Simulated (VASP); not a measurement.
Computed with PBE GGA, VASP's PBE PAW potentials (set 64) (plane waves; VASP 6.6.1).

A VASP calculation is set up with these files.

**POSCAR**
```
Cu
1
    0.0000000000     1.7765520000     1.7765520000
    1.7765520000     0.0000000000     1.7765520000
    1.7765520000     1.7765520000     0.0000000000
Cu
1
Direct
  0.0000000000   0.0000000000   0.0000000000
```

### KPOINTS
```
K-points
0
gamma
21 21 21
0 0 0
```

INCAR:
```
SYSTEM = Cu
PREC = Accurate
ENCUT = 300
EDIFF = 1E-6
NELM = 100
ALGO = Normal
LREAL = .FALSE.
LASPH = .TRUE.
ISMEAR = -1
SIGMA = 0.1
GGA = PE
LMAXMIX = 4
LWAVE = .FALSE.
LCHARG = .FALSE.
ISIF = 2
```

POTCAR, in this order: Cu (PBE.64 set). Program: vasp_std.

The run wrote:

OSZICAR:
```
       N       E                     dE             d eps       ncg     rms          rms(c)
DAV:   1     0.258945502098E+02    0.25895E+02   -0.41854E+03  5264   0.136E+03
DAV:   2    -0.437976271257E+01   -0.30274E+02   -0.28676E+02  5159   0.166E+02
DAV:   3    -0.463113080510E+01   -0.25137E+00   -0.25100E+00  6228   0.208E+01
DAV:   4    -0.463255320563E+01   -0.14224E-02   -0.14223E-02  6159   0.138E+00
DAV:   5    -0.463256852987E+01   -0.15324E-04   -0.15325E-04  5963   0.120E-01    0.775E+00
DAV:   6    -0.404481632430E+01    0.58775E+00   -0.16085E+01  5414   0.889E+01    0.360E+00
DAV:   7    -0.371970181326E+01    0.32511E+00   -0.23800E+00  5473   0.337E+01    0.629E-01
DAV:   8    -0.370701351780E+01    0.12688E-01   -0.45854E-03  6747   0.886E-01    0.262E-01
DAV:   9    -0.370578470858E+01    0.12288E-02   -0.82518E-03  5716   0.186E+00    0.273E-02
DAV:  10    -0.370578987275E+01   -0.51642E-05   -0.25928E-05  7464   0.967E-02    0.847E-03
DAV:  11    -0.370578830806E+01    0.15647E-05   -0.12186E-06  3645   0.228E-02    0.211E-04
DAV:  12    -0.370578845059E+01   -0.14253E-06   -0.37281E-08  2775   0.238E-03
   1 F= -.37057885E+01 E0= -.37005633E+01  d E =-.104503E-01
```

OUTCAR:
```
------------------------ aborting loop because EDIFF is reached ----------------------------------------
  FORCE on cell =-STRESS in cart. coord.  units (eV):
  Direction    XX          YY          ZZ          XY          YZ          ZX
  --------------------------------------------------------------------------------------
  Total        0.5624595      0.5624595      0.5624595     -0.0000000     -0.0000000      0.0000000
  in kB       80.3596506     80.3596506     80.3596506     -0.0000000     -0.0000000      0.0000000
  external PRESSURE =      80.3596506 kB  Pullay stress =       0.0000000 kB
  volume of cell :       11.21
      direct lattice vectors                 reciprocal lattice vectors
     0.000000000  1.776552000  1.776552000    -0.281444056  0.281444056  0.281444056
     1.776552000  0.000000000  1.776552000     0.281444056 -0.281444056  0.281444056
     1.776552000  1.776552000  0.000000000     0.281444056  0.281444056 -0.281444056
 POSITION                                       TOTAL-FORCE (eV/Angst)
 -----------------------------------------------------------------------------------
      0.00000      0.00000      0.00000        -0.000000     -0.000000      0.000000
 -----------------------------------------------------------------------------------
    total drift:                               -0.000000     -0.000000     -0.000000
  FREE ENERGIE OF THE ION-ELECTRON SYSTEM (eV)
  ---------------------------------------------------
  free  energy   TOTEN  =        -3.7057884506 eV

  energy  without entropy=       -3.6953381127  energy(sigma->0) =       -3.70056328
```
(Selected blocks of OUTCAR.)

At this cut-off the stress carries a Pulay error, which pulls relaxed volumes low.

The structure is fcc Cu from a computed database's entry, with the cell scaled. It was not relaxed at this level and is compressed, hence the large positive pressure.
